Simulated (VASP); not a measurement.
# Si2B4W (an interface model) in VASP: single point with r2SCAN

Aim: the single point of Si2B4W (an interface model) with r2SCAN.

All numbers are computed with VASP 6.6.1; they aren't measurements. Logs are shortened: lines on timing, memory, paths and dates and some standing lists are left out, and cuts for length are marked.

## 1. Starting point

The cell holds a interface, 7 atoms: a = 2.762 Å, b = 3.859 Å, c = 7.091 Å, α = 90.28°, β = 89.12°, γ = 77.40°.

The cell was built by a generator and needn't be a form met in nature.

## 2. Single point, r2SCAN

File POSCAR:

```
Si2B4W
1.0
   -2.7618370000      0.0031710000     -0.0208920000
   -0.8379180000      3.7670590000      0.0098600000
   -0.0551840000     -0.0297530000     -7.0909880000
B Si W
4 2 1
Direct
    0.6635950000      0.0708380000      0.9418650000
    0.2027950000      0.0594070000      0.7522040000
    0.1892750000      0.5509460000      0.8873370000
    0.6829320000      0.5472960000      0.6913710000
    0.5257630000      0.7741430000      0.2888610000
    0.2926000000      0.3275350000      0.1120870000
    0.8419050000      0.2081780000      0.4978530000
```

File INCAR.step1:

```
SYSTEM = Si2B4W
PREC = Accurate
ENCUT = 520
ISMEAR = -5
SIGMA = 0.1
LREAL = .False.
LASPH = .True.
NELM = 100
LMAXMIX = 4
GGA = PE
ALGO = Normal
EDIFF = 1E-4
LWAVE = .True.
LCHARG = .False.
```

File INCAR.step2:

```
SYSTEM = Si2B4W
PREC = Accurate
ENCUT = 520
EDIFF = 1E-6
ISMEAR = -1
SIGMA = 0.1
LREAL = .False.
LASPH = .True.
NELM = 100
ALGO = Normal
ISIF = 2
LWAVE = .False.
LCHARG = .False.
LMAXMIX = 4
METAGGA = R2SCAN
LMIXTAU = .True.
LORBIT = 10
ISTART = 1
```

File KPOINTS:

```
Automatic mesh
0
Gamma
  7 5 3
  0.5 0 0.5
```

Potentials or basis: VASP PAW PBE potentials, release 64 (B, Si, W_sv).

Run with:

```console
$ cat potpaw_PBE.64/B/POTCAR potpaw_PBE.64/Si/POTCAR potpaw_PBE.64/W_sv/POTCAR > POTCAR
$ cp INCAR.step1 INCAR
$ mpirun -np 1 vasp_std > vasp.out
$ cp INCAR.step2 INCAR
$ mpirun -np 1 vasp_std > vasp.out
```

OUTCAR:

```text
SYSTEM = Si2B4W
   PREC = Accurate
   ENCUT = 520
   EDIFF = 1E-6
   ISMEAR = -1
   LREAL = .False.
   LASPH = .True.
   NELM = 100
   ISIF = 2
   METAGGA = R2SCAN
   LORBIT = 10
   ISTART = 1

 ion  position               nearest neighbor table
   1  0.664  0.071  0.942-   6 1.73   2 1.87   2 1.98   3 2.06   6 2.50
   2  0.203  0.059  0.752-   1 1.87   1 1.98   7 2.10   3 2.11   4 2.15   4 2.16   7 2.66
   3  0.189  0.551  0.887-   6 1.81   4 1.93   4 1.99   1 2.06   2 2.11
   4  0.683  0.547  0.691-   7 1.87   3 1.93   3 1.99   2 2.15   2 2.16
   5  0.526  0.774  0.289-   6 2.33   6 2.45   7 2.53   7 2.64   7 2.66   6 2.71
   6  0.293  0.328  0.112-   1 1.73   3 1.81   5 2.33   5 2.45   1 2.50   5 2.71   7 3.07   7 3.14

   7  0.842  0.208  0.498-   4 1.87   2 2.10   5 2.53   5 2.64   2 2.66   5 2.66   6 3.07   6 3.14

  LATTYP: Found a triclinic cell.
 ALAT       =     4.2272050909
 B/A-ratio  =     0.9129287028
 C/A-ratio  =     1.6775304227
 COS(alpha) =     0.0049608264
 COS(beta)  =     0.0145521481
 COS(gamma) =     0.7703503584

  Lattice vectors:

 A1 = (   1.9239190000,   3.7638880000,   0.0307520000)
 A2 = (  -0.8379180000,   3.7670590000,   0.0098600000)
 A3 = (   0.0551840000,   0.0297530000,   7.0909880000)

Analysis of symmetry for initial positions (statically):
=====================================================================
 Subroutine PRICEL returns:
 Original cell was already a primitive cell.

 Routine SETGRP: Setting up the symmetry group for a
 triclinic supercell.

 Subroutine GETGRP returns: Found  1 space group operations
 (whereof  1 operations were pure point group operations)
 out of a pool of  2 trial point group operations.

The static configuration has the point symmetry C_1 .

Analysis of symmetry for dynamics (positions and initial velocities):
=====================================================================
 Subroutine PRICEL returns:
 Original cell was already a primitive cell.

 Routine SETGRP: Setting up the symmetry group for a
 triclinic supercell.

 Subroutine GETGRP returns: Found  1 space group operations
 (whereof  1 operations were pure point group operations)
 out of a pool of  2 trial point group operations.

The dynamic configuration has the point symmetry C_1 .

[... 114 lines left out ...]
   ISIF   =      2    stress and relaxation
   ISYM   =      2    0-nonsym 1-usesym 2-fastsym
   POTIM  = 0.5000    time-step for ionic-motion
   TEBEG  =    0.0;   TEEND  =   0.0 temperature during run
   PSTRESS=    0.0 pullay stress
   NELECT =      34.0000    total number of electrons
   NUPDOWN=      -1.0000    fix difference up-down
   EMIN   =  10.00;   EMAX   =-10.00  energy-range for DOS
   EFERMI =   0.00;   METHOD = LEGACY
   ISMEAR =    -1;   SIGMA  =   0.10  broadening in eV -4-tet -1-fermi 0-gaus
   EFERMI_NEDOS =   21; number of points for ismear=-14 and -15
   IALGO  =     38    algorithm
   IMIX   =      4    mixing-type and parameters
     AMIX     =   0.40;   BMIX     =  1.00
     AMIX_MAG =   1.60;   BMIX_MAG =  1.00
  volume/ion in A,a.u.               =      10.54        71.10
  Fermi-wavevector in a.u.,A,eV,Ry     =   1.264679  2.389896 21.761322  1.599412
  Thomas-Fermi vector in A             =   2.397971
   LORBIT       =     10    0 simple, 1 ext, 2 COOP (PROOUT), +10 PAW based schemes
   METAGGA = R2SCAN    functional components
   LHFCALC =     F    Hartree Fock is set to
   AEXX    =    0.0000 exact exchange contribution
   IVDW    =     0    specifies the selected vdW correction
   LEPSILON=     F    determine dielectric tensor
   LRPA    =     F    only Hartree local field effects (RPA)
 non-spin polarized calculation
  energy-cutoff  :      520.00
  volume of cell :       73.75
 maximum number of plane-waves:      2007
 NGX is ok and might be reduce to    24
   NGX = 11   NGY = 15   NGZ = 27

 number of electron      34.0000001 magnetization

 Free energy of the ion-electron system (eV)
  ---------------------------------------------------
  ext. energy  EPLUGINS =         0.00000000
  ---------------------------------------------------
  free energy    TOTEN  =       -88.37964336 eV

  energy without entropy =      -88.29701253  energy(sigma->0) =      -88.33832794

 E-fermi :   8.9869     XC(G=0): -12.7669

 val. band max:        8.9567937555   @ k =   0.5000   0.4000   0.5000
 cond. band min:       8.9928386091   @ k =   0.2143  -0.0000   0.5000
 fundamental gap:      0.0360448535
 Fermi energy:         8.9869126970

 k-point     1 :       0.0714    0.0000    0.1667
  band No.  band energies     occupation
      1     -66.5780      2.00000
      2     -30.4530      2.00000
      3     -30.3274      2.00000
      4     -29.8395      2.00000
      5      -6.7939      2.00000
      6      -3.9613      2.00000
[... 565 lines left out ...]
     20      10.8195      0.00000
     21      11.6920      0.00000

 [... further k-points ...]
[... 5 lines left out ...]
  --------------------------------------------------------------------------------------
  -------------------------------------------------------------------------------------
  Total        2.3768590      7.3769132     15.1047729      2.2437909     -8.4257291     -0.7433506
  in kB       51.6358275    160.2589852    328.1420725     48.7450030   -183.0438784    -16.1488423
  external PRESSURE =     180.0122951 kB  Pullay stress =       0.0000000 kB

 VOLUME and BASIS-vectors are now :
 -----------------------------------------------------------------------------
  energy-cutoff  :      520.00
  volume of cell :       73.75
      direct lattice vectors                 reciprocal lattice vectors
    -2.761837000  0.003171000 -0.020892000    -0.362194237 -0.080572191  0.003156766
    -0.837918000  3.767059000  0.009860000     0.000313316  0.265531690 -0.001116580
    -0.055184000 -0.029753000 -7.090988000     0.001067559  0.000606609 -0.141034925

 POSITION                                       TOTAL-FORCE (eV/Angst)
 -----------------------------------------------------------------------------------
     -1.94407      0.24093     -6.69192        -2.585528     -3.032524      5.164717
     -0.65137      0.20205     -5.33752        -0.948077     -0.438608     -2.406893
     -1.03336      2.04965     -6.29062         0.256012      2.303273      4.715282
     -2.38289      2.04329     -4.91137         0.658083      3.779729     -5.663297
     -2.11668      2.90932     -2.05166         0.047932     -0.359004     -0.656702
     -1.08875      1.23144     -0.79769         2.426262      1.589663     -6.674186
     -2.52711      0.77208     -3.54581         0.145317     -3.842529      5.521080
 -----------------------------------------------------------------------------------
    total drift:                                0.000066     -0.000274     -0.000096

  FREE ENERGIE OF THE ION-ELECTRON SYSTEM (eV)
  ---------------------------------------------------
  free  energy   TOTEN  =       -88.3796433560 eV

  energy  without entropy=      -88.2970125264  energy(sigma->0) =      -88.33832794

 total charge

# of ion       s       p       d       tot
------------------------------------------
    1        0.764   1.094   0.000   1.858
    2        0.707   1.052   0.000   1.758
    3        0.745   1.062   0.000   1.808
    4        0.783   1.055   0.000   1.838
    5        0.775   0.887   0.000   1.662
    6        0.778   1.031   0.000   1.808
    7        2.415   6.307   3.681  12.403
--------------------------------------------------
tot          6.967  12.488   3.681  23.135
```

Run time: 5.6 min. Hardware: 1 thread of Intel Xeon Platinum 8259CL at 2.50GHz (Skylake/Cascade Lake), shared host; peak memory 0.25 GiB.

Results:

```yaml
Free_energy: -88.3796 eV
Pressure: 18.0 GPa
Largest_force: 7.277 eV/Å
Band_gap_on_the_k_mesh: none (metal or under the smearing width)
Valence_electrons_inside_the_program's_atomic_spheres: B 1.86, 1.76, 1.81, 1.84; Si 1.66, 1.81; W 12.40
```

Forces in eV/Å, atoms in the order of the input:
```
B   -2.586 -3.033  5.165
B   -0.948 -0.439 -2.407
B    0.256  2.303  4.715
B    0.658  3.780 -5.663
Si   0.048 -0.359 -0.657
Si   2.426  1.590 -6.674
W    0.145 -3.843  5.521
```

Levels at points of the mesh, in eV from the Fermi level:
| k point | band 13 | band 14 | band 15 | band 16 | band 17 | band 18 | band 19 | band 20 | band 21 |
| --- | --- | --- | --- | --- | --- | --- | --- | --- | --- |
| (0.50, 0.00, 0.50) | -3.65 | -3.11 | -2.43 | -1.60 | -1.38 | -0.76 | 0.73 | 1.04 | 1.78 |

Caveat: so large a pressure means that the cell lies far from this level's equilibrium, or that cutoff or potentials fall short; the potentials were made for another functional, which shifts forces and pressure; tetrahedron occupations give inexact forces and stress in metals. Spin-orbit coupling is left out, which matters for the levels of W.
